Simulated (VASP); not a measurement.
VASP input:

POSCAR:
```
Mg2Si
1
    0.0000000000     3.2385000000     3.2385000000
    3.2385000000     0.0000000000     3.2385000000
    3.2385000000     3.2385000000     0.0000000000
Mg Si
2 1
Direct
  0.2500000000   0.2500000000   0.2500000000
  0.7500000000   0.7500000000   0.7500000000
  0.0000000000   0.0000000000   0.0000000000
```

**INCAR**
```
SYSTEM = Mg2Si
PREC = Accurate
ENCUT = 400
EDIFF = 1E-6
NELM = 100
ALGO = Normal
LREAL = .FALSE.
LASPH = .TRUE.
ISMEAR = 0
SIGMA = 0.05
LWAVE = .FALSE.
LCHARG = .FALSE.
ISIF = 2
METAGGA = R2SCAN
LEPSILON = .TRUE.
```

### KPOINTS
```
Automatic mesh
0
Gamma
5 5 5
0 0 0
```

POTCAR, in this order: Mg Si (PBE.64 set). Program: vasp_std.

Output of the run:

File standard output:
```
 POSCAR found type information on POSCAR MgSi
 POSCAR found :  2 types and       3 ions
 Reading from existing POTCAR
 Reading from existing POTCAR

 -----------------------------------------------------------------------------
|                                                                             |
|               ----> ADVICE to this user running VASP <----                  |
|                                                                             |
|     You enforced a specific xc type in the INCAR file but a different       |
|     type was found in the POTCAR file.                                      |
|     I HOPE YOU KNOW WHAT YOU ARE DOING!                                     |
|                                                                             |
 -----------------------------------------------------------------------------

 LDA part: xc-table for (None), standard interpolation
 POSCAR, INCAR and KPOINTS ok, starting setup
 WAVECAR not read
 entering main loop
       N       E                     dE             d eps       ncg     rms          rms(c)
DAV:   1    -0.225326784741E+01   -0.22533E+01   -0.26561E+03   160   0.625E+02
DAV:   2    -0.184119583004E+02   -0.16159E+02   -0.15509E+02   256   0.641E+01
DAV:   3    -0.186979911636E+02   -0.28603E+00   -0.28603E+00   184   0.109E+01
DAV:   4    -0.186999703052E+02   -0.19791E-02   -0.19791E-02   280   0.117E+00
DAV:   5    -0.186999713381E+02   -0.10329E-05   -0.10329E-05   208   0.240E-02    0.407E+00
DAV:   6    -0.175822774287E+02    0.11177E+01   -0.12736E+00   176   0.548E+00    0.262E+00
DAV:   7    -0.175734159409E+02    0.88615E-02   -0.39509E-01   184   0.327E+00    0.150E+00
DAV:   8    -0.175849227904E+02   -0.11507E-01   -0.26005E-02   192   0.137E+00    0.288E-01
DAV:   9    -0.175843495020E+02    0.57329E-03   -0.31380E-03   176   0.290E-01    0.653E-02
DAV:  10    -0.175843796066E+02   -0.30105E-04   -0.16376E-04   208   0.919E-02    0.627E-02
DAV:  11    -0.175843944103E+02   -0.14804E-04   -0.68965E-06   200   0.249E-02    0.151E-02
DAV:  12    -0.175843940623E+02    0.34805E-06   -0.13382E-06   128   0.562E-03
   1 F= -.17584394E+02 E0= -.17584394E+02  d E =-.187700E-14

 -----------------------------------------------------------------------------
|                                                                             |
|     EEEEEEE  RRRRRR   RRRRRR   OOOOOOO  RRRRRR      ###     ###     ###     |
|     E        R     R  R     R  O     O  R     R     ###     ###     ###     |
|     E        R     R  R     R  O     O  R     R     ###     ###     ###     |
|     EEEEE    RRRRRR   RRRRRR   O     O  RRRRRR       #       #       #      |
|     E        R   R    R   R    O     O  R   R                               |
|     E        R    R   R    R   O     O  R    R      ###     ###     ###     |
|     EEEEEEE  R     R  R     R  OOOOOOO  R     R     ###     ###     ###     |
|                                                                             |
|     You have switched on METAGGA and linear-response routines. This         |
|     combination is currently not supported. If you have selected            |
|     LEPSILON=.TRUE., you can try using LCALCEPS=.TRUE. instead. In all      |
|     other cases, VASP will stop. SOOO sorry...                              |
|                                                                             |
|       ---->  I REFUSE TO CONTINUE WITH THIS SICK JOB ... BYE!!! <----       |
|                                                                             |
 -----------------------------------------------------------------------------
```

Read input and log: which fault does this run have?
A) a line-mode KPOINTS file was used for a self-consistent run
B) LEPSILON was set for a metal
C) LEPSILON was set with a meta-GGA
D) EDIFFG is positive, so the stop tests the energy change and not the forces

C, LEPSILON was set with a meta-GGA. VASP stops with an error: You have switched on METAGGA and linear-response routines. This combination is currently not supported. If you have selected LEPSILON=.TRUE., you can try using LCALCEPS=.TRUE. instead. In all other cases, VASP will stop. SOOO sorry... ----> I REFUSE TO CONTINUE WITH THIS SICK JOB ... BYE!!! <----

To mend it, use a GGA with LEPSILON, or finite fields (LCALCEPS) with the meta-GGA. The plain static run on this cell (PBE GGA, plane waves, VASP's PBE PAW potentials (set 64)) converges, and its OSZICAR ends with
```
   1 F= -.88277744E+01 E0= -.88277744E+01  d E =-.190349E-10
```

The compound is Mg2Si in the antifluorite structure. The cell was not relaxed at this level.
